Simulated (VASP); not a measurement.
Method: PBE GGA, VASP's PBE PAW potentials (set 64) (plane waves; VASP).

VASP input:

INCAR:
```
GGA = PE   # PBE
LCHARG = .False.
LREAL = .False.
LWAVE = .False.
NELM = 100   # most electronic steps
ISMEAR = -1   # Fermi-Dirac
SYSTEM = Mg2Si
EDIFF = 1E-6   # SCF stop (eV)
SIGMA = 0.02   # width (eV)
LASPH = .True.   # aspherical one-centre terms
PREC = Accurate
ALGO = Normal   # blocked Davidson
ISIF = 2   # forces and stress, cell fixed
ENCUT = 400
```

**KPOINTS**
```
K-points
0
G
6 6 6
0 0 0
```

POSCAR:
```
Mg2Si
6.4770
  0.0000000000   0.5000000000   0.5000000000
  0.5000000000   0.0000000000   0.5000000000
  0.5000000000   0.5000000000   0.0000000000
Mg Si
2 1
direct
  0.2500000000   0.2500000000   0.2500000000
  0.7500000000   0.7500000000   0.7500000000
  0.0000000000   0.0000000000   0.0000000000
```

POTCAR, in this order: Mg Si (PBE.64 set). Program: vasp_std.

Question: What does the run give for the energy per atom (σ→0), pressure, band gap (on the k-mesh)?

Answer: 
```yaml
energy per atom (σ→0): -2.955 eV/atom
band gap (on the k-mesh): 0.27 eV
pressure: -2.70 GPa
```

File OSZICAR:
```
...
DAV:   7    -0.886375662629E+01    0.65764E-01   -0.39218E-01   336   0.278E+00    0.886E-01
DAV:   8    -0.886346727182E+01    0.28935E-03   -0.11609E-02   272   0.790E-01    0.228E-01
DAV:   9    -0.886346066967E+01    0.66022E-05   -0.17393E-04   376   0.100E-01    0.155E-01
DAV:  10    -0.886355614757E+01   -0.95478E-04   -0.23082E-04   288   0.856E-02    0.603E-02
DAV:  11    -0.886354960610E+01    0.65415E-05   -0.10467E-05   304   0.170E-02    0.336E-02
DAV:  12    -0.886354764648E+01    0.19596E-05   -0.17749E-05   272   0.195E-02    0.572E-03
DAV:  13    -0.886354773731E+01   -0.90834E-07   -0.54669E-07   240   0.484E-03
   1 F= -.88635477E+01 E0= -.88635421E+01  d E =-.112435E-04
```

The compound is Mg2Si in the antifluorite structure. The cell was not relaxed at this level. The run is one of a series of settings (ISMEAR = -1, SIGMA = 0.02 against the base run), some of them coarse on purpose.
